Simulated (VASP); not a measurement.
OSZICAR of a VASP run on Ho (hcp):

File OSZICAR:
```
       N       E                     dE             d eps       ncg     rms          rms(c)
DAV:   1     0.894408134274E+02    0.89441E+02   -0.82806E+03  2168   0.129E+03
DAV:   2    -0.370472456131E+01   -0.93146E+02   -0.91538E+02  2845   0.555E+02
DAV:   3    -0.874261455591E+01   -0.50379E+01   -0.47649E+01  3285   0.930E+01
DAV:   4    -0.899030969332E+01   -0.24770E+00   -0.22575E+00  3429   0.128E+01
DAV:   5    -0.899718362147E+01   -0.68739E-02   -0.68165E-02  3266   0.225E+00    0.248E+01
DAV:   6    -0.900098478719E+01   -0.38012E-02   -0.25063E-02  3336   0.210E+00    0.148E+01
DAV:   7    -0.901084907512E+01   -0.98643E-02   -0.44086E-02  3224   0.292E+00    0.302E-01
DAV:   8    -0.901059510504E+01    0.25397E-03   -0.26424E-03  2894   0.568E-01    0.675E-02
DAV:   9    -0.901061194154E+01   -0.16837E-04   -0.20934E-04  3329   0.173E-01    0.326E-02
DAV:  10    -0.901060561438E+01    0.63272E-05   -0.27376E-05  3334   0.547E-02    0.421E-02
DAV:  11    -0.901060629496E+01   -0.68058E-06   -0.24349E-06  3154   0.157E-02    0.338E-03
DAV:  12    -0.901060650196E+01   -0.20701E-06   -0.17287E-07  1923   0.542E-03    0.167E-03
DAV:  13    -0.901060647490E+01    0.27061E-07   -0.42555E-08  1718   0.569E-03
   1 F= -.90106065E+01 E0= -.90095891E+01  d E =-.901061E+01
       N       E                     dE             d eps       ncg     rms          rms(c)
DAV:   1    -0.901400730119E+01   -0.34008E-02   -0.12206E-01  2931   0.318E+00    0.232E-01
DAV:   2    -0.901250612914E+01    0.15012E-02   -0.33891E-03  3170   0.726E-01    0.149E-01
DAV:   3    -0.901178900154E+01    0.71713E-03   -0.86463E-04  3491   0.283E-01    0.845E-02
DAV:   4    -0.901178829444E+01    0.70710E-06   -0.12608E-04  3075   0.928E-02    0.353E-02
DAV:   5    -0.901178842166E+01   -0.12722E-06   -0.57635E-06  3614   0.275E-02    0.436E-03
DAV:   6    -0.901178830334E+01    0.11832E-06   -0.23492E-07  2305   0.464E-03    0.107E-03
DAV:   7    -0.901178827413E+01    0.29219E-07   -0.29467E-08  1543   0.349E-03
   2 F= -.90117883E+01 E0= -.90109222E+01  d E =-.118180E-02
       N       E                     dE             d eps       ncg     rms          rms(c)
DAV:   1    -0.901443113185E+01   -0.26428E-02   -0.12192E-01  2901   0.317E+00    0.233E-01
DAV:   2    -0.901290666030E+01    0.15245E-02   -0.33952E-03  3155   0.728E-01    0.152E-01
DAV:   3    -0.901218532915E+01    0.72133E-03   -0.86743E-04  3488   0.281E-01    0.874E-02
DAV:   4    -0.901218365544E+01    0.16737E-05   -0.12476E-04  3075   0.925E-02    0.357E-02
DAV:   5    -0.901218373606E+01   -0.80618E-07   -0.59585E-06  3609   0.280E-02    0.434E-03
DAV:   6    -0.901218363131E+01    0.10475E-06   -0.25328E-07  2316   0.472E-03    0.916E-04
DAV:   7    -0.901218360560E+01    0.25707E-07   -0.28495E-08  1483   0.335E-03
   3 F= -.90121836E+01 E0= -.90115377E+01  d E =-.157713E-02
```

Q: Which electronic solver shows in the log?

A: It is blocked Davidson (ALGO = Normal, or the opening steps of other solvers). The INCAR had ALGO = Normal.

Q: Can the final energy be trusted as converged?

A: The calculation finished and met its thresholds. It stopped with EDIFF = 1E-7, NELM = 100, NSW = 30 and EDIFFG = -0.01 after 3 ionic steps (PBE GGA, plane waves, VASP's PBE PAW potentials (set 64)). The 4f electrons are frozen in the core of the lanthanide potential, so 4f levels and their magnetism are missing.

The compound is Ho in the hcp structure. This cell is one point of a volume scan, at 0.97 of the reference volume. Symmetry was kept, so distortions that lower it aren't found.
